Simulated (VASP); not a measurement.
# AlN in VASP: single point with PBE

Aim: the single point of AlN with PBE.

Everything below comes from runs of VASP 6.6.1. Logs are shortened: lines on timing, memory, paths and dates and some standing lists are left out, and cuts for length are marked.

**1. The structure**

The cell holds a slab with vacuum, 2 atoms: a = 3.127 Å, b = 3.127 Å, c = 23.200 Å, α = 90.00°, β = 90.00°, γ = 120.00°.

The cell was built by a generator and needn't be a form met in nature.

**2. Single point, PBE**

The input, INCAR:

```
  PREC = Accurate
  ENCUT = 520
  EDIFF = 1E-6
  ISMEAR = 0
  SIGMA = 0.01
  LREAL = False
  LASPH = True
  NELM = 80
  ALGO = Normal
  ISIF = 2
  LWAVE = False
  LCHARG = True
  LDIPOL = True
  IDIPOL = 3
  DIPOL = 0.5 0.5 0.500
  GGA = PE
  LELF = True
  LVHAR = True
  LVACPOTAV = True
  NBANDS = 11
  LUSENCCL = False
```

The input, KPOINTS:

```
Automatic mesh
0
Gamma
  6 6 1
```

The input, POSCAR:

```
AlN
1.0
    3.1269253043      0.0000000000      0.0000000000
   -1.5634626521      2.7079967493      0.0000000000
    0.0000000000      0.0000000000     23.2000000000
Al N
1 1
Direct
    0.3333333333      0.6666666667      0.5000002682
    0.6666666667      0.3333333333      0.4999997318
```

Potentials or basis: VASP PAW PBE potentials, release 64 (Al, N).

On the command line:

```sh
> cat potpaw_PBE.64/Al/POTCAR potpaw_PBE.64/N/POTCAR > POTCAR
> mpirun -np 1 vasp_std > vasp.out
```

OUTCAR:

```text
PREC = Accurate
   ENCUT = 520
   EDIFF = 1E-6
   ISMEAR = 0
   LREAL = False
   LASPH = True
   NELM = 80
   ISIF = 2
   GGA = PE

 ion  position               nearest neighbor table
   1  0.333  0.667  0.500-   2 1.81   2 1.81   2 1.81
   2  0.667  0.333  0.500-   1 1.81   1 1.81   1 1.81

  LATTYP: Found a hexagonal cell.
 ALAT       =     3.1269253043
 C/A-ratio  =     7.4194289093

  Lattice vectors:

 A1 = (   3.1269253043,   0.0000000000,   0.0000000000)
 A2 = (  -1.5634626521,   2.7079967493,   0.0000000000)
 A3 = (   0.0000000000,   0.0000000000,  23.2000000000)

Analysis of symmetry for initial positions (statically):
=====================================================================
 Subroutine PRICEL returns:
 Original cell was already a primitive cell.

 Routine SETGRP: Setting up the symmetry group for a
 hexagonal supercell.

 Subroutine GETGRP returns: Found 12 space group operations
 (whereof 12 operations were pure point group operations)
 out of a pool of 24 trial point group operations.

The static configuration has the point symmetry D_3h.

Analysis of symmetry for dynamics (positions and initial velocities):
=====================================================================
 Subroutine PRICEL returns:
 Original cell was already a primitive cell.

 Routine SETGRP: Setting up the symmetry group for a
 hexagonal supercell.

 Subroutine GETGRP returns: Found 12 space group operations
 (whereof 12 operations were pure point group operations)
 out of a pool of 24 trial point group operations.

The dynamic configuration has the point symmetry D_3h.

 Subroutine INISYM returns: Found 12 space group operations
 (whereof 12 operations are pure point group operations),
 and found     1 'primitive' translations

----------------------------------------------------------------------------------------

                                     Primitive cell

  volume of cell :     196.4507

  direct lattice vectors                    reciprocal lattice vectors
     3.126925304  0.000000000  0.000000000     0.319802970  0.184638331 -0.000000000
    -1.563462652  2.707996749  0.000000000     0.000000000  0.369276662  0.000000000
     0.000000000  0.000000000 23.200000000     0.000000000 -0.000000000  0.043103448

  length of vectors
     3.126925304  3.126925304 23.200000000     0.369276662  0.369276662  0.043103448

  position of ions in fractional coordinates (direct lattice)
     0.333333333  0.666666667  0.500000268
     0.666666667  0.333333333  0.499999732

  ion indices of the primitive-cell ions
   primitive index   ion index
                 1           1
                 2           2

----------------------------------------------------------------------------------------

 KPOINTS: Automatic mesh

Automatic generation of k-mesh.
 Grid dimensions read from file:
 generate k-points for:    6    6    1

 Generating k-lattice:

  Cartesian coordinates                     Fractional coordinates (reciprocal lattice)
     0.053300495  0.030773055 -0.000000000     0.166666667  0.000000000  0.000000000
     0.000000000  0.061546110  0.000000000     0.000000000  0.166666667  0.000000000
     0.000000000 -0.000000000  0.043103448     0.000000000  0.000000000  1.000000000

  Length of vectors
     0.061546110  0.061546110  0.043103448

  Shift w.r.t. Gamma in fractional coordinates (k-lattice)
     0.000000000  0.000000000  0.000000000

 Subroutine IBZKPT returns following result:
 ===========================================

 Found      7 irreducible k-points:

 Following reciprocal coordinates:
            Coordinates               Weight
  0.000000  0.000000  0.000000      1.000000
  0.166667  0.000000  0.000000      6.000000
  0.333333  0.000000  0.000000      6.000000
  0.500000  0.000000  0.000000      3.000000
  0.166667  0.166667  0.000000      6.000000
  0.333333  0.166667  0.000000     12.000000
  0.333333  0.333333  0.000000      2.000000
   k-points           NKPTS =      7   k-points in BZ     NKDIM =      7   number of bands    NBANDS=     11
   number of dos      NEDOS =    301   number of ions     NIONS =      2
   total plane-waves  NPLWV = 103680
   dimension x,y,z NGX =    24 NGY =   24 NGZ =  180
   dimension x,y,z NGXF=    48 NGYF=   48 NGZF=  360
   ions per type =               1   1
   NGX,Y,Z   is equivalent  to a cutoff of  12.76, 12.76, 12.90 a.u.
   NGXF,Y,Z  is equivalent  to a cutoff of  25.52, 25.52, 25.80 a.u.
 SYSTEM =  unknown system
   PREC   = accura    normal or accurate (medium, high low for compatibility)
   ISTART =      0    job   : 0-new  1-cont  2-samecut
   ICHARG =      2    charge: 1-file 2-atom 10-const
   ISPIN  =      1    spin polarized calculation?
   LNONCOLLINEAR =      F non collinear calculations
   LSORBIT =      F    spin-orbit coupling
   LASPH  =      T    aspherical Exc in radial PAW
   ENCUT  =  520.0 eV  38.22 Ry    6.18 a.u.   5.81  5.81 43.14*2*pi/ulx,y,z
   NELM   =     80;   NELMIN=  2; NELMDL= -5     # of ELM steps
   EDIFF  = 0.1E-05   stopping-criterion for ELM
   LREAL  =      F    real-space projection
   EDIFFG = 0.1E-04   stopping-criterion for IOM
   NSW    =      0    number of steps for IOM
   IBRION =     -1    ionic relax: 0-MD 1-quasi-New 2-CG
   NFREE  =      0    steps in history (QN), initial steepest desc. (CG)
   ISIF   =      2    stress and relaxation
   ISYM   =      2    0-nonsym 1-usesym 2-fastsym
   POTIM  = 0.5000    time-step for ionic-motion
   TEBEG  =    0.0;   TEEND  =   0.0 temperature during run
   PSTRESS=    0.0 pullay stress
   NELECT =       8.0000    total number of electrons
   NUPDOWN=      -1.0000    fix difference up-down
   EMIN   =  10.00;   EMAX   =-10.00  energy-range for DOS
   EFERMI =   0.00;   METHOD = LEGACY
   ISMEAR =     0;   SIGMA  =   0.01  broadening in eV -4-tet -1-fermi 0-gaus
   EFERMI_NEDOS =   21; number of points for ismear=-14 and -15
   IALGO  =     38    algorithm
   IMIX   =      4    mixing-type and parameters
     AMIX     =   0.40;   BMIX     =  1.00
     AMIX_MAG =   1.60;   BMIX_MAG =  1.00
  volume/ion in A,a.u.               =      98.23       662.86
  Fermi-wavevector in a.u.,A,eV,Ry     =   0.563232  1.064353  4.316173  0.317230
  Thomas-Fermi vector in A             =   1.600285
   LORBIT       =      0    0 simple, 1 ext, 2 COOP (PROOUT), +10 PAW based schemes
   GGA     = PE    functional components
   LHFCALC =     F    Hartree Fock is set to
   AEXX    =    0.0000 exact exchange contribution
   IVDW    =     0    specifies the selected vdW correction
   LEPSILON=     F    determine dielectric tensor
   LRPA    =     F    only Hartree local field effects (RPA)
 non-spin polarized calculation
 Gauss-broadening in eV      SIGMA  =   0.01
  energy-cutoff  :      520.00
  volume of cell :      196.45
 maximum number of plane-waves:      5300
 NGX is ok and might be reduce to    24
   NGX = 11   NGY = 11   NGZ = 87

 dipolmoment           0.000000      0.000000     -0.000000 electrons x Angstroem

 number of electron       7.9999999 magnetization

 dipolmoment           0.000000      0.000000      0.000011 electrons x Angstroem

 Free energy of the ion-electron system (eV)
  ---------------------------------------------------
  ext. energy  EPLUGINS =         0.00000000
  ---------------------------------------------------
  free energy    TOTEN  =       -13.86795122 eV

  energy without entropy =      -13.86795122  energy(sigma->0) =      -13.86795122

 E-fermi :  -4.0148     XC(G=0):  -1.8090

 val. band max:       -4.1012075082   @ k =   0.3333   0.3333   0.0000
 cond. band min:      -1.1966524894   @ k =   0.0000   0.0000   0.0000
 fundamental gap:      2.9045550188
 Fermi energy:        -4.0147686456

 k-point     1 :       0.0000    0.0000    0.0000
  band No.  band energies     occupation
      1     -17.7847      2.00000
      2      -6.3582      2.00000
      3      -4.8168      2.00000
      4      -4.8168      2.00000
      5      -1.1967      0.00000
      6       0.7704      0.00000
      7       1.2012      0.00000
      8       1.7426      0.00000
      9       1.8195      0.00000
     10       3.0076      0.00000
     11       3.1458      0.00000

 k-point     2 :       0.1667    0.0000    0.0000
  band No.  band energies     occupation
      1     -17.4972      2.00000
      2      -6.0818      2.00000
      3      -5.9867      2.00000
      4      -5.0202      2.00000
      5      -0.3393      0.00000
      6       1.1943      0.00000
      7       1.7890      0.00000
      8       2.3137      0.00000
      9       2.3832      0.00000
     10       3.5058      0.00000
     11       3.6579      0.00000

 k-point     3 :       0.3333    0.0000    0.0000
  band No.  band energies     occupation
      1     -16.8194      2.00000
      2      -8.0295      2.00000
      3      -5.3865      2.00000
      4      -5.0475      2.00000
      5       1.2132      0.00000
      6       1.6736      0.00000
      7       3.4295      0.00000
      8       3.6465      0.00000
      9       3.7882      0.00000
     10       4.5185      0.00000
     11       4.5749      0.00000

 k-point     4 :       0.5000    0.0000    0.0000
  band No.  band energies     occupation
      1     -16.4018      2.00000
      2      -8.9363      2.00000
      3      -5.5533      2.00000
      4      -4.3936      2.00000
      5       1.2030      0.00000
      6       2.0314      0.00000
      7       4.2103      0.00000
      8       5.4208      0.00000
      9       5.7617      0.00000
     10       6.3433      0.00000
     11       6.3723      0.00000

 k-point     5 :       0.1667    0.1667    0.0000
  band No.  band energies     occupation
      1     -17.0083      2.00000
      2      -7.3620      2.00000
      3      -5.6359      2.00000
      4      -5.3221      2.00000
      5       0.8941      0.00000
      6       1.7197      0.00000
      7       2.9354      0.00000
      8       3.2295      0.00000
      9       3.5552      0.00000
     10       4.1727      0.00000
     11       4.8450      0.00000

 k-point     6 :       0.3333    0.1667    0.0000
  band No.  band energies     occupation
      1     -16.4201      2.00000
      2      -8.4692      2.00000
      3      -6.3521      2.00000
      4      -4.4379      2.00000
      5       1.6015      0.00000
      6       2.6466      0.00000
      7       4.3869      0.00000
      8       4.9623      0.00000
      9       5.2130      0.00000
     10       5.6929      0.00000
     11       5.7503      0.00000

 k-point     7 :       0.3333    0.3333    0.0000
  band No.  band energies     occupation
      1     -16.2098      2.00000
      2      -7.9411      2.00000
      3      -7.7065      2.00000
      4      -4.1012      2.00000
      5       1.9089      0.00000
      6       3.9811      0.00000
      7       4.1982      0.00000
      8       5.0454      0.00000
      9       6.5218      0.00000
     10       7.3696      0.00000
     11       7.8298      0.00000

------------------------ aborting loop because EDIFF is reached ----------------------------------------

  FORCE on cell =-STRESS in cart. coord.  units (eV):
  Direction    XX          YY          ZZ          XY          YZ          ZX
  --------------------------------------------------------------------------------------
  -------------------------------------------------------------------------------------
  Total       -0.0284125     -0.0284125     -0.0118466     -0.0000000      0.0000000      0.0000000
  in kB       -0.2317217     -0.2317217     -0.0966163     -0.0000000      0.0000000      0.0000000
  external PRESSURE =      -0.1866865 kB  Pullay stress =       0.0000000 kB

 VOLUME and BASIS-vectors are now :
 -----------------------------------------------------------------------------
  energy-cutoff  :      520.00
  volume of cell :      196.45
      direct lattice vectors                 reciprocal lattice vectors
     3.126925304  0.000000000  0.000000000     0.319802970  0.184638331 -0.000000000
    -1.563462652  2.707996749  0.000000000     0.000000000  0.369276662  0.000000000
     0.000000000  0.000000000 23.200000000     0.000000000 -0.000000000  0.043103448

 POSITION                                       TOTAL-FORCE (eV/Angst)
 -----------------------------------------------------------------------------------
     -0.00000      1.80533     11.60001        -0.000000      0.000000      0.000000
      1.56346      0.90267     11.59999         0.000000     -0.000000      0.000000
 -----------------------------------------------------------------------------------
    total drift:                               -0.000001      0.000001      0.005074

  FREE ENERGIE OF THE ION-ELECTRON SYSTEM (eV)
  ---------------------------------------------------
  free  energy   TOTEN  =       -13.8679512219 eV

  energy  without entropy=      -13.8679512219  energy(sigma->0) =      -13.86795122

 vacuum level on the upper side and lower side of the slab         1.215         1.214
```

It took 21 s on 1 × NVIDIA H100 80GB with 1 thread of Intel Xeon Platinum 8481C at 2.70GHz (Sapphire Rapids), shared host; peak memory 1.2 GiB.

Results:

```
Free energy                            : -13.8680 eV
Band gap on the k mesh                 : 2.90 eV, indirect (least direct gap 3.62 eV)
Ionisation potential of the upper face : 5.32 eV
```

PBE gaps usually lie below the measured ones, often by a third to a half.
